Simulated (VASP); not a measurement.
Calculation: rev-vdW-DF2, VASP's PBE PAW potentials (set 64) (plane waves; VASP).

Input for VASP

**KPOINTS**
```
Automatic mesh
0
Gamma
6 6 6
0 0 0
```

### POSCAR
```
Mg2Si
1.0
  0.0000000000   3.2004465105   3.2004465105
  3.2004465105   0.0000000000   3.2004465105
  3.2004465105   3.2004465105   0.0000000000
Mg Si
2 1
Cart
  1.6002232552   1.6002232552   1.6002232552
  4.8006697657   4.8006697657   4.8006697657
  0.0000000000   0.0000000000   0.0000000000
```

**INCAR**
```
AGGAC  =  0.0
ALGO  =  Normal
EDIFF  =  1E-7
ENCUT  =  520
GGA  =  MK
ISIF  =  2
ISMEAR  =  0
LASPH  =  .True.
LCHARG  =  .False.
LREAL  =  .False.
LUSE_VDW  =  .True.
LWAVE  =  .False.
NELM  =  100
PARAM1  =  0.1234568
PARAM2  =  0.7114
PREC  =  Accurate
SIGMA  =  0.05
SYSTEM  =  Mg2Si
ZAB_VDW  =  -1.8867
```

POTCAR, in this order: Mg Si (PBE.64 set). Program: vasp_std.

Output

**OUTCAR**
```
 ion  position               nearest neighbor table
   1  0.250  0.250  0.250-   3 2.77   3 2.77   3 2.77   3 2.77   2 3.20   2 3.20   2 3.20   2 3.20
                             2 3.20   2 3.20
   2  0.750  0.750  0.750-   3 2.77   3 2.77   3 2.77   3 2.77   1 3.20   1 3.20   1 3.20   1 3.20
                             1 3.20   1 3.20
   3  0.000  0.000  0.000-   2 2.77   1 2.77   2 2.77   1 2.77   2 2.77   2 2.77   1 2.77   1 2.77
  LATTYP: Found a face centered cubic cell.
 ALAT       =     6.4008930210
 Subroutine PRICEL returns:
 Original cell was already a primitive cell.
 Subroutine GETGRP returns: Found 48 space group operations
The static configuration has the point symmetry O_h .
The dynamic configuration has the point symmetry O_h .
 Subroutine INISYM returns: Found 48 space group operations
 Subroutine IBZKPT returns following result:
 Found     16 irreducible k-points:

 Following reciprocal coordinates:
            Coordinates               Weight
  0.000000  0.000000  0.000000      1.000000
  0.166667  0.000000  0.000000      8.000000
  0.333333  0.000000  0.000000      8.000000
  0.500000  0.000000  0.000000      4.000000
  0.166667  0.166667  0.000000      6.000000
  0.333333  0.166667  0.000000     24.000000
...
```

**OSZICAR**
```
       N       E                     dE             d eps       ncg     rms          rms(c)
DAV:   1     0.972194781451E+01    0.97219E+01   -0.27913E+03   256   0.738E+02
DAV:   2    -0.568965970877E+01   -0.15412E+02   -0.14560E+02   392   0.655E+01
DAV:   3    -0.598809414300E+01   -0.29843E+00   -0.29843E+00   296   0.108E+01
DAV:   4    -0.598962635902E+01   -0.15322E-02   -0.15322E-02   432   0.894E-01
DAV:   5    -0.598962703308E+01   -0.67406E-06   -0.67420E-06   336   0.201E-02    0.332E+00
DAV:   6    -0.548198119595E+01    0.50765E+00   -0.13762E+00   288   0.489E+00    0.179E+00
DAV:   7    -0.542479809686E+01    0.57183E-01   -0.40851E-01   336   0.290E+00    0.901E-01
DAV:   8    -0.542751784210E+01   -0.27197E-02   -0.10704E-02   280   0.915E-01    0.199E-01
DAV:   9    -0.542751591662E+01    0.19255E-05   -0.10749E-04   360   0.797E-02    0.129E-01
DAV:  10    -0.542757607700E+01   -0.60160E-04   -0.14977E-04   304   0.781E-02    0.324E-02
DAV:  11    -0.542757103554E+01    0.50415E-05   -0.13648E-05   296   0.175E-02    0.112E-02
DAV:  12    -0.542757079873E+01    0.23681E-06   -0.74344E-06   288   0.134E-02    0.330E-03
DAV:  13    -0.542757078012E+01    0.18615E-07   -0.72930E-07   304   0.442E-03
   1 F= -.54275708E+01 E0= -.54275700E+01  d E =-.163516E-05
```

OUTCAR:
```
------------------------ aborting loop because EDIFF is reached ----------------------------------------
  FORCE on cell =-STRESS in cart. coord.  units (eV):
  Direction    XX          YY          ZZ          XY          YZ          ZX
  --------------------------------------------------------------------------------------
  Total       -0.6472216     -0.6472216     -0.6472216     -0.0000000      0.0000000      0.0000000
  in kB      -15.8161903    -15.8161903    -15.8161903     -0.0000000      0.0000000      0.0000000
  external PRESSURE =     -15.8161903 kB  Pullay stress =       0.0000000 kB
  volume of cell :       65.56
      direct lattice vectors                 reciprocal lattice vectors
     0.000000000  3.200446510  3.200446510    -0.156228201  0.156228201  0.156228201
     3.200446510  0.000000000  3.200446510     0.156228201 -0.156228201  0.156228201
     3.200446510  3.200446510  0.000000000     0.156228201  0.156228201 -0.156228201
  FREE ENERGIE OF THE ION-ELECTRON SYSTEM (eV)
  ---------------------------------------------------
  free  energy   TOTEN  =        -5.4275707801 eV

  energy  without entropy=       -5.4275691450  energy(sigma->0) =       -5.42756996
```
(Selected blocks of OUTCAR.)

The compound is Mg2Si in the antifluorite structure. This cell is one point of a volume scan, at 1.03 of the reference volume.
